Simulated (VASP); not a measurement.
# SbAs (WC type) (P-6m2) in VASP: a series of runs

Runs on SbAs (WC type). Level: PBE. Tasks: electric field gradients.

Everything below comes from runs of VASP 6.6.1. Logs are shortened: lines on timing, memory, paths and dates and some standing lists are left out, and cuts for length are marked.

### Step 1. The cell of the first run

It takes space group P-6m2 (No. 187, hexagonal). Conventional cell: a = 3.831 Å, b = 3.831 Å, c = 3.722 Å, α = 90.00°, β = 90.00°, γ = 120.00°. Sb (site symmetry -6m2) has 6 As at 2.89 Å and 8 Sb at 3.72 to 3.83 Å within 3.9 Å. Within 3.9 Å of As (site symmetry -6m2) lie 6 Sb at 2.89 Å and 8 As at 3.72 to 3.83 Å.

### Step 2. Electric field gradients, PBE (23.65 Å³/atom)

File INCAR:

```
SYSTEM = SbAs
  ALGO = Normal
  EDIFF = 1E-8
  ENCUT = 400
  GGA = PE
  GGA_COMPAT = .FALSE.
  ISIF = 2
  ISMEAR = -1
  LASPH = .TRUE.
  LCHARG = .FALSE.
  LEFG = .TRUE.
  LREAL = .FALSE.
  LWAVE = .FALSE.
  NBANDS = 12
  NELM = 120
  PREC = Accurate
  SIGMA = 0.03
```

File KPOINTS:

```
k-points
0
G
  13 13 12
  0 0 0
```

File POSCAR:

```
SbAs
1.0
    3.8308116710      0.0000000000      0.0000000000
   -1.9154058355      3.3175802242      0.0000000000
    0.0000000000      0.0000000000      3.7224240453
Sb As
1 1
Direct
    0.0000000000      0.0000000000      0.0000000000
    0.3333333333      0.6666666667      0.5000000000
```

Potentials or basis: VASP PAW PBE potentials, release 64 (Sb, As).

Run with:

```sh
cat potpaw_PBE.64/Sb/POTCAR potpaw_PBE.64/As/POTCAR > POTCAR
mpirun -np 1 vasp_std > vasp.out
```

OUTCAR:

```text
SYSTEM = SbAs
   EDIFF = 1E-8
   ENCUT = 400
   GGA = PE
   ISIF = 2
   ISMEAR = -1
   LASPH = .TRUE.
   LREAL = .FALSE.
   NELM = 120
   PREC = Accurate

 ion  position               nearest neighbor table
   1  0.000  0.000  0.000-   2 2.89   2 2.89   2 2.89   2 2.89   2 2.89   2 2.89
   2  0.333  0.667  0.500-   1 2.89   1 2.89   1 2.89   1 2.89   1 2.89   1 2.89

  LATTYP: Found a hexagonal cell.
 ALAT       =     3.8308116710
 C/A-ratio  =     0.9717063549

  Lattice vectors:

 A1 = (   3.8308116710,   0.0000000000,   0.0000000000)
 A2 = (  -1.9154058355,   3.3175802242,   0.0000000000)
 A3 = (   0.0000000000,   0.0000000000,   3.7224240453)

Analysis of symmetry for initial positions (statically):
=====================================================================
 Subroutine PRICEL returns:
 Original cell was already a primitive cell.

 Routine SETGRP: Setting up the symmetry group for a
 hexagonal supercell.

 Subroutine GETGRP returns: Found 12 space group operations
 (whereof 12 operations were pure point group operations)
 out of a pool of 24 trial point group operations.

The static configuration has the point symmetry D_3h.

Analysis of symmetry for dynamics (positions and initial velocities):
=====================================================================
 Subroutine PRICEL returns:
 Original cell was already a primitive cell.

 Routine SETGRP: Setting up the symmetry group for a
 hexagonal supercell.

 Subroutine GETGRP returns: Found 12 space group operations
 (whereof 12 operations were pure point group operations)
 out of a pool of 24 trial point group operations.

The dynamic configuration has the point symmetry D_3h.

 Subroutine INISYM returns: Found 12 space group operations
 (whereof 12 operations are pure point group operations),
 and found     1 'primitive' translations

----------------------------------------------------------------------------------------

                                     Primitive cell

  volume of cell :      47.3084

  direct lattice vectors                    reciprocal lattice vectors
     3.830811671  0.000000000  0.000000000     0.261041285  0.150712256  0.000000000
    -1.915405836  3.317580224  0.000000000     0.000000000  0.301424512  0.000000000
     0.000000000  0.000000000  3.722424045     0.000000000  0.000000000  0.268642150

  length of vectors
     3.830811671  3.830811671  3.722424045     0.301424512  0.301424512  0.268642150

  position of ions in fractional coordinates (direct lattice)
     0.000000000  0.000000000  0.000000000
     0.333333333  0.666666667  0.500000000

  ion indices of the primitive-cell ions
   primitive index   ion index
                 1           1
                 2           2

----------------------------------------------------------------------------------------

 KPOINTS: k-points

Automatic generation of k-mesh.
 Grid dimensions read from file:
 generate k-points for:   13   13   12

 Generating k-lattice:

  Cartesian coordinates                     Fractional coordinates (reciprocal lattice)
     0.020080099  0.011593250  0.000000000     0.076923077  0.000000000  0.000000000
     0.000000000  0.023186501  0.000000000     0.000000000  0.076923077  0.000000000
     0.000000000  0.000000000  0.022386846     0.000000000  0.000000000  0.083333333

  Length of vectors
     0.023186501  0.023186501  0.022386846

  Shift w.r.t. Gamma in fractional coordinates (k-lattice)
     0.000000000  0.000000000  0.000000000

 Subroutine IBZKPT returns following result:
 ===========================================

 Found    147 irreducible k-points:

 Following reciprocal coordinates:
            Coordinates               Weight
  0.000000  0.000000  0.000000      1.000000
  0.076923  0.000000  0.000000      6.000000
  0.153846 -0.000000  0.000000      6.000000
  0.230769 -0.000000  0.000000      6.000000
  0.307692 -0.000000  0.000000      6.000000
  0.384615 -0.000000  0.000000      6.000000
[... 16 lines left out ...]
  0.076923  0.000000  0.083333     12.000000
  0.153846 -0.000000  0.083333     12.000000
 [... further k-points ...]
   k-points           NKPTS =    147   k-points in BZ     NKDIM =    147   number of bands    NBANDS=     12
   number of dos      NEDOS =    301   number of ions     NIONS =      2
   total plane-waves  NPLWV =  18816
   dimension x,y,z NGX =    28 NGY =   28 NGZ =   24
   dimension x,y,z NGXF=    56 NGYF=   56 NGZF=   48
   ions per type =               1   1
   NGX,Y,Z   is equivalent  to a cutoff of  12.15, 12.15, 10.72 a.u.
   NGXF,Y,Z  is equivalent  to a cutoff of  24.30, 24.30, 21.44 a.u.
 SYSTEM =  SbAs
   PREC   = accura    normal or accurate (medium, high low for compatibility)
   ISTART =      0    job   : 0-new  1-cont  2-samecut
   ICHARG =      2    charge: 1-file 2-atom 10-const
   ISPIN  =      1    spin polarized calculation?
   LNONCOLLINEAR =      F non collinear calculations
   LSORBIT =      F    spin-orbit coupling
   LASPH  =      T    aspherical Exc in radial PAW
   ENCUT  =  400.0 eV  29.40 Ry    5.42 a.u.   6.25  6.25  6.07*2*pi/ulx,y,z
   NELM   =    120;   NELMIN=  2; NELMDL= -5     # of ELM steps
   EDIFF  = 0.1E-07   stopping-criterion for ELM
   LREAL  =      F    real-space projection
   EDIFFG = 0.1E-06   stopping-criterion for IOM
   NSW    =      0    number of steps for IOM
   IBRION =     -1    ionic relax: 0-MD 1-quasi-New 2-CG
   NFREE  =      0    steps in history (QN), initial steepest desc. (CG)
   ISIF   =      2    stress and relaxation
   ISYM   =      2    0-nonsym 1-usesym 2-fastsym
   POTIM  = 0.5000    time-step for ionic-motion
   TEBEG  =    0.0;   TEEND  =   0.0 temperature during run
   PSTRESS=    0.0 pullay stress
   NELECT =      10.0000    total number of electrons
   NUPDOWN=      -1.0000    fix difference up-down
   EMIN   =  10.00;   EMAX   =-10.00  energy-range for DOS
   EFERMI =   0.00;   METHOD = LEGACY
   ISMEAR =    -1;   SIGMA  =   0.03  broadening in eV -4-tet -1-fermi 0-gaus
   EFERMI_NEDOS =   21; number of points for ismear=-14 and -15
   IALGO  =     38    algorithm
   IMIX   =      4    mixing-type and parameters
     AMIX     =   0.40;   BMIX     =  1.00
     AMIX_MAG =   1.60;   BMIX_MAG =  1.00
  volume/ion in A,a.u.               =      23.65       159.63
  Fermi-wavevector in a.u.,A,eV,Ry     =   0.975204  1.842868 12.939451  0.951023
  Thomas-Fermi vector in A             =   2.105725
   LORBIT       =      0    0 simple, 1 ext, 2 COOP (PROOUT), +10 PAW based schemes
   GGA     = PE    functional components
   LHFCALC =     F    Hartree Fock is set to
   AEXX    =    0.0000 exact exchange contribution
   IVDW    =     0    specifies the selected vdW correction
   LEPSILON=     F    determine dielectric tensor
   LRPA    =     F    only Hartree local field effects (RPA)
 non-spin polarized calculation
  energy-cutoff  :      400.00
  volume of cell :       47.31
 maximum number of plane-waves:       880
 NGX is ok and might be reduce to    28
   NGX = 13   NGY = 13   NGZ = 13

 number of electron      10.0000001 magnetization

 Free energy of the ion-electron system (eV)
  ---------------------------------------------------
  ext. energy  EPLUGINS =         0.00000000
  ---------------------------------------------------
  free energy    TOTEN  =        -8.40717407 eV

  energy without entropy =       -8.40480062  energy(sigma->0) =       -8.40598734

 E-fermi :   7.3288     XC(G=0): -10.1812

 val. band max:        7.3028216924   @ k =   0.0000   0.0000   0.4167
 cond. band min:       7.3401489321   @ k =   0.3077   0.2308   0.0000
 fundamental gap:      0.0373272396
 Fermi energy:         7.3288433064

 k-point     1 :       0.0000    0.0000    0.0000
  band No.  band energies     occupation
      1      -6.7397      2.00000
      2       1.9825      2.00000
      3       4.1834      2.00000
      4       5.8724      2.00000
      5       5.8724      2.00000
      6       9.5891      0.00000
      7       9.5891      0.00000
      8      10.6828      0.00000
      9      13.8044      0.00000
     10      13.9397      0.00000
     11      17.6121      0.00000
     12      17.6121      0.00000

 k-point     2 :       0.0769    0.0000    0.0000
  band No.  band energies     occupation
      1      -6.6686      2.00000
      2       1.7696      2.00000
      3       4.2582      2.00000
      4       5.6942      2.00000
      5       5.7586      2.00000
      6       9.4101      0.00000
      7       9.8567      0.00000
      8      10.9854      0.00000
      9      13.5775      0.00000
     10      14.2375      0.00000
     11      17.2160      0.00000
     12      17.4702      0.00000

 k-point     3 :       0.1538   -0.0000    0.0000
  band No.  band energies     occupation
      1      -6.4572      2.00000
      2       1.1670      2.00000
      3       4.4797      2.00000
      4       5.2886      2.00000
      5       5.5481      2.00000
      6       9.0437      0.00000
      7      10.5093      0.00000
      8      11.7960      0.00000
      9      12.7178      0.00000
     10      14.8236      0.00000
     11      16.9544      0.00000
     12      17.2110      0.00000
[... 286 lines left out ...]
 k-point    23 :       0.0769    0.0000    0.0833
  band No.  band energies     occupation
      1      -6.5956      2.00000
      2       1.2899      2.00000
      3       4.4334      2.00000
      4       5.7637      2.00000
      5       6.0383      2.00000
      6       9.4225      0.00000
      7       9.8568      0.00000
      8      11.2488      0.00000
      9      13.2026      0.00000
     10      14.2987      0.00000
     11      16.5159      0.00000
     12      16.7383      0.00000

 k-point    24 :       0.1538   -0.0000    0.0833
  band No.  band energies     occupation
      1      -6.3846      2.00000
      2       0.9154      2.00000
      3       4.0937      2.00000
      4       5.3613      2.00000
      5       6.1740      2.00000
      6       9.0748      0.00000
      7      10.4707      0.00000
      8      11.8972      0.00000
      9      12.3719      0.00000
     10      14.9852      0.00000
     11      16.2899      0.00000
     12      16.9727      0.00000

 [... further k-points ...]
[... 5 lines left out ...]
  --------------------------------------------------------------------------------------
  -------------------------------------------------------------------------------------
  Total        1.1901035      1.1901035      1.6592561      0.0000000      0.0000000      0.0000000
  in kB       40.3048446     40.3048446     56.1934809      0.0000000      0.0000000      0.0000000
  external PRESSURE =      45.6010567 kB  Pullay stress =       0.0000000 kB

 VOLUME and BASIS-vectors are now :
 -----------------------------------------------------------------------------
  energy-cutoff  :      400.00
  volume of cell :       47.31
      direct lattice vectors                 reciprocal lattice vectors
     3.830811671  0.000000000  0.000000000     0.261041285  0.150712256  0.000000000
    -1.915405836  3.317580224  0.000000000     0.000000000  0.301424512  0.000000000
     0.000000000  0.000000000  3.722424045     0.000000000  0.000000000  0.268642150

 POSITION                                       TOTAL-FORCE (eV/Angst)
 -----------------------------------------------------------------------------------
      0.00000      0.00000      0.00000         0.000000      0.000000      0.000000
     -0.00000      2.21172      1.86121         0.000000     -0.000000      0.000000
 -----------------------------------------------------------------------------------
    total drift:                                0.000000     -0.000000     -0.000000

  FREE ENERGIE OF THE ION-ELECTRON SYSTEM (eV)
  ---------------------------------------------------
  free  energy   TOTEN  =        -8.4071740689 eV

  energy  without entropy=       -8.4048006210  energy(sigma->0) =       -8.40598734

 Electric field gradients (V/A^2)
---------------------------------------------------------------------
 ion       V_xx      V_yy      V_zz      V_xy      V_xz      V_yz
---------------------------------------------------------------------
   1     -17.698   -17.698    35.396    -0.000    -0.000    -0.000
   2     -19.096   -19.096    38.193     0.000     0.000     0.000
---------------------------------------------------------------------

 Electric field gradients after diagonalization (V/A^2)
 (convention: |V_zz| > |V_xx| > |V_yy|)
----------------------------------------------------------------------
 ion       V_xx      V_yy      V_zz     asymmetry (V_yy - V_xx)/ V_zz
----------------------------------------------------------------------
   1     -17.698   -17.698    35.396       0.000
   2     -19.096   -19.096    38.193       0.000
----------------------------------------------------------------------

           NMR quadrupolar parameters

 Cq : quadrupolar parameter    Cq=e*Q*V_zz/h
 eta: asymmetry parameters     (V_yy - V_xx)/ V_zz
 Q  : nuclear electric quadrupole moment in mb (millibarn)
----------------------------------------------------------------------
 ion       Cq(MHz)       eta       Q (mb)
----------------------------------------------------------------------
   1       0.086       0.000       1.000
   2       0.092       0.000       1.000
----------------------------------------------------------------------
```

It took 51 s on 1 thread of Intel Xeon (Emerald Rapids), shared host; peak memory 0.19 GiB.

What came out:

- Free energy: -8.4072 eV
- Pressure: 4.6 GPa
- Band gap on the k mesh: zero (bands 5 and 6 overlap by 3.59 eV)
- Largest electric field gradient by atom: Sb +35.4; As +38.2 V/Å²

Stress tensor (GPa, compression positive):
```
4.03 0.00 0.00
0.00 4.03 0.00
0.00 0.00 5.62
```

Electric field gradients, principal values (V/Å²):
```csv
atom,least,middle,greatest (by size)
1 Sb,-17.698,-17.698,35.396
2 As,-19.096,-19.096,38.193
```

Caveat: the cell stands under pressure; without QUAD_EFG the Cq values of the log hold for a quadrupole moment of 1 mb, not for the nuclei; spin-orbit coupling is left out, which moves the levels of the heavy elements.

[end of part 1 of 2]

The gap in the log of VASP goes by the Fermi energy; the results here count the filled bands.